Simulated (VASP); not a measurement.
LaAl2BRu2, 6 atoms in the cell. The cell holds a slab with vacuum, 6 atoms: a = 4.178 Å, b = 4.144 Å, c = 14.583 Å, α = 90.00°, β = 90.00°, γ = 89.75°. The cell was built by a generator and needn't be a form met in nature.

```yaml
Program: VASP 6.6.1
Task: single point
Functional: PBE
Potentials_or_basis: VASP PAW PBE potentials, release 64 (La, B, Al, Ru_pv)
Cutoff: 520 eV
k_mesh: 4 × 4 × 1
Occupations: fermi-dirac, width 0.05 eV
Spin: no spin polarisation
Dipole_correction: no
Further_INCAR_settings: ALGO = Normal; EDIFF = 1e-07; NBANDS = 33
```

Potentials or basis: VASP PAW PBE potentials, release 64 (La, B, Al, Ru_pv).

Launch:

```bash
$ cat potpaw_PBE.64/La/POTCAR potpaw_PBE.64/B/POTCAR potpaw_PBE.64/Al/POTCAR potpaw_PBE.64/Ru_pv/POTCAR > POTCAR
$ mpirun -np 1 vasp_std > vasp.out
```

Hardware: 1 thread of Intel(R) Xeon(R) 6975P-C (Granite Rapids) (shared host).

**Question.** How long does it take, and how much memory?

**Answer.** Wall time 96 s on 1 thread of Intel(R) Xeon(R) 6975P-C (Granite Rapids), on a shared host, peak memory 0.37 GiB. Counts: scf iterations 23, k points 10.
